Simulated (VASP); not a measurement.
Consider the following.

```
CELL_PARAMETERS angstrom
     -2.94014     2.94014     1.59930
      2.94014    -2.94014     1.59930
      2.94014     2.94014    -1.59930
ATOMIC_POSITIONS crystal
  Sn 0.75373 0.25323 0.49974
  Sn 0.99627 0.99677 0.00026
```

The numbers are results of LDA (Ceperley-Alder, Perdew-Zunger), VASP's LDA PAW potentials (set 64) (plane waves; VASP 6.6.1), not measurements. Settings: 240 eV cut-off, 2×2×2 Γ-centred mesh, Gaussian smearing of 0.10 eV, potentials Sn_d.

At this cut-off the stress carries a Pulay error, which pulls relaxed volumes low.  Energy and stress use the plane-wave basis of the starting cell.

Q: The ions, cell shape and volume are relaxed. What does this cell relax into?

A: 
```
CELL_PARAMETERS angstrom
     -2.90014     2.90006     1.59632
      2.90036    -2.89999     1.59660
      2.90014     2.90000    -1.59620
ATOMIC_POSITIONS crystal
  Sn 0.74996 0.25003 0.50003
  Sn 0.00004 0.99997 0.99997
```
Space group I4_1/amd (141), at a tolerance of 0.03 Å.

Q: How do energy and volume change from the first to the last step?

A: The energy (σ→0) changes by -7.5 meV/atom and the volume by -2.9 %, in 16 ionic steps.

The structure comes from a computed database's Sn entry; how it stands against other phases isn't given here. In the starting cell atoms are displaced from their ideal sites. This run relaxes it. Distortions that need a cell larger than these two atoms aren't found. The k-mesh is coarse (spacing up to 1.12 per Å, 2π included), so the numbers may not be converged in it. The run is one of a series of settings (EDIFFG = -0.01, ENCUT = 240, GGA removed, IBRION = 2, ISIF = 3, NSW = 50, KPOINTS 2×2×2 Γ-centred mesh, POTCAR Sn_d (LDA.64 set) against the base run), some of them coarse on purpose.
